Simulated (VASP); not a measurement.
The input files of a VASP run:

### POSCAR
```
ZrB2
1
    1.5850000000    -2.7453010000     0.0000000000
    1.5850000000     2.7453010000     0.0000000000
    0.0000000000     0.0000000000     3.5300000000
Zr B
1 2
Direct
  0.0000000000   0.0000000000   0.0000000000
  0.3333330000   0.6666670000   0.5000000000
  0.6666670000   0.3333330000   0.5000000000
```

KPOINTS:
```
Automatic mesh
0
Gamma
2 2 2
0 0 0
```

INCAR:
```
SYSTEM = ZrB2
PREC = Accurate
ENCUT = 520
EDIFF = 1E-6
NELM = 25
ALGO = VeryFast
LREAL = .FALSE.
LASPH = .TRUE.
ISMEAR = 1
SIGMA = 0.1
GGA = PE
LMAXMIX = 4
LWAVE = .FALSE.
LCHARG = .FALSE.
ISIF = 2
HFSCREEN = 0.2
AEXX = 0.25
LHFCALC = .TRUE.
PRECFOCK = Fast
ISYM = 3
```

POTCAR, in this order: Zr_sv B (PBE.64 set). Program: vasp_std.

What VASP printed:

**standard output**
```
 POSCAR found type information on POSCAR ZrB
 POSCAR found :  2 types and       3 ions
 Reading from existing POTCAR
 Reading from existing POTCAR
 LDA part: xc-table for (Slater+PW92), standard interpolation
 POSCAR, INCAR and KPOINTS ok, starting setup
 WAVECAR not read
 entering main loop
       N       E                     dE             d eps       ncg     rms          rms(c)
RMM:   1    -0.556416604257E+03   -0.55642E+03   -0.73847E+03    52   0.117E+03
RMM:   2    -0.723255289665E+03   -0.16684E+03   -0.18891E+03    52   0.305E+02
RMM:   3    -0.735188359020E+03   -0.11933E+02   -0.41785E+02    52   0.132E+02
RMM:   4    -0.738148161310E+03   -0.29598E+01   -0.70188E+01    52   0.659E+01
RMM:   5    -0.740402090520E+03   -0.22539E+01   -0.38398E+01    52   0.364E+01
RMM:   6    -0.740208537438E+03    0.19355E+00   -0.41747E+01    52   0.358E+01
RMM:   7    -0.741083773850E+03   -0.87524E+00   -0.17100E+01    52   0.207E+01
RMM:   8    -0.740516997386E+03    0.56678E+00   -0.23113E+01    52   0.252E+01
RMM:   9    -0.740325021709E+03    0.19198E+00   -0.60760E+00   174   0.176E+01
RMM:  10    -0.740437294040E+03   -0.11227E+00   -0.16607E+00   172   0.775E+00
RMM:  11    -0.740447282972E+03   -0.99889E-02   -0.41305E-01   171   0.696E+00
RMM:  12    -0.740422143905E+03    0.25139E-01   -0.26103E-01   172   0.653E+00    0.190E+01
RMM:  13     0.587657586538E+02    0.79919E+03   -0.14320E+01   188   0.310E+01    0.181E+01
RMM:  14     0.582455797917E+02   -0.52018E+00   -0.35004E+00   175   0.134E+01    0.714E+00
RMM:  15     0.585048396838E+02    0.25926E+00   -0.63915E-01   158   0.856E+00    0.319E+00
RMM:  16     0.585806287582E+02    0.75789E-01   -0.28210E-01   155   0.660E+00    0.161E+00
RMM:  17     0.586149932558E+02    0.34364E-01   -0.26260E-01   162   0.666E+00    0.801E-01
RMM:  18     0.586385363764E+02    0.23543E-01   -0.16773E-01   173   0.593E+00    0.463E-01
RMM:  19     0.586539567072E+02    0.15420E-01   -0.18587E-01   173   0.615E+00    0.310E-01
RMM:  20     0.586560147766E+02    0.20581E-02   -0.15546E-01   177   0.576E+00    0.178E-01
RMM:  21     0.586658537215E+02    0.98389E-02   -0.16166E-01   182   0.602E+00    0.142E-01
RMM:  22     0.586590153323E+02   -0.68384E-02   -0.14965E-01   190   0.577E+00    0.801E-02
RMM:  23     0.586682681361E+02    0.92528E-02   -0.14492E-01   187   0.601E+00    0.736E-02
RMM:  24     0.586631563072E+02   -0.51118E-02   -0.14493E-01   194   0.580E+00    0.336E-02
RMM:  25     0.586715681244E+02    0.84118E-02   -0.13712E-01   202   0.604E+00

 -----------------------------------------------------------------------------
|                                                                             |
|           W    W    AA    RRRRR   N    N  II  N    N   GGGG   !!!           |
|           W    W   A  A   R    R  NN   N  II  NN   N  G    G  !!!           |
|           W    W  A    A  R    R  N N  N  II  N N  N  G       !!!           |
|           W WW W  AAAAAA  RRRRR   N  N N  II  N  N N  G  GGG   !            |
|           WW  WW  A    A  R   R   N   NN  II  N   NN  G    G                |
|           W    W  A    A  R    R  N    N  II  N    N   GGGG   !!!           |
|                                                                             |
|     The electronic self-consistency was not achieved in the given           |
|     number of steps (NELM). The forces and other quantities evaluated       |
|     might not be reliable so examine the results carefully. If you find     |
|     spurious results, we suggest increasing NELM, if you were close to      |
|     convergence or switching to a different ALGO or adjusting the           |
|     density mixing parameters otherwise.                                    |
|                                                                             |
 -----------------------------------------------------------------------------

   1 F= 0.58671568E+02 E0= 0.58672982E+02  d E =-.424037E-02
```

**OUTCAR**
```
------------------------ aborting loop EDIFF was not reached (unconverged)  ----------------------------
  FORCE on cell =-STRESS in cart. coord.  units (eV):
  Direction    XX          YY          ZZ          XY          YZ          ZX
  --------------------------------------------------------------------------------------
  Total      -16.9425133    -16.9425191    -20.3510242      0.0000000     -0.0000000      0.0000000
  in kB     -883.6178540   -883.6181566  -1061.3849322      0.0000000     -0.0000000      0.0000000
  external PRESSURE =    -942.8736476 kB  Pullay stress =       0.0000000 kB
  volume of cell :       30.72
      direct lattice vectors                 reciprocal lattice vectors
     1.585000000 -2.745301000  0.000000000     0.315457413 -0.182129391  0.000000000
     1.585000000  2.745301000  0.000000000     0.315457413  0.182129391  0.000000000
     0.000000000  0.000000000  3.530000000     0.000000000  0.000000000  0.283286119
 POSITION                                       TOTAL-FORCE (eV/Angst)
 -----------------------------------------------------------------------------------
      0.00000      0.00000      0.00000        -0.000000      0.000000      0.000000
      1.58500      0.91510      1.76500         0.000000      0.000000     -0.000000
      1.58500     -0.91510      1.76500        -0.000000     -0.000000      0.000000
 -----------------------------------------------------------------------------------
    total drift:                                0.032761      0.003543      0.085740
  FREE ENERGIE OF THE ION-ELECTRON SYSTEM (eV)
  ---------------------------------------------------
  free  energy   TOTEN  =        58.6715681244 eV

  energy  without entropy=       58.6758084974  energy(sigma->0) =       58.67298158

  exchange ACFDT corr.  =        -0.04671547  see jH, gK, PRB 81, 115126
```
(Selected blocks of OUTCAR.)

Q: Read the log: what went wrong, and how is it fixed?

A: The cause: a hybrid functional was run with ALGO = VeryFast. Convergence was not reached. Against the sound run, the energy per atom (σ→0) increases by 28.850 eV/atom; the pressure falls by 90.43 GPa. To mend it, set ALGO = Normal and raise NELM to 100: the mended run needed 48 steps, more than the 25 allowed here.

The mended run (HSE06 screened hybrid, plane waves, VASP's PBE PAW potentials (set 64)) converges, and its OSZICAR ends with
```
   1 F= -.27877177E+02 E0= -.27877419E+02  d E =0.724738E-03
```

The compound is ZrB2 in the AlB2 type structure. The cell was not relaxed at this level.
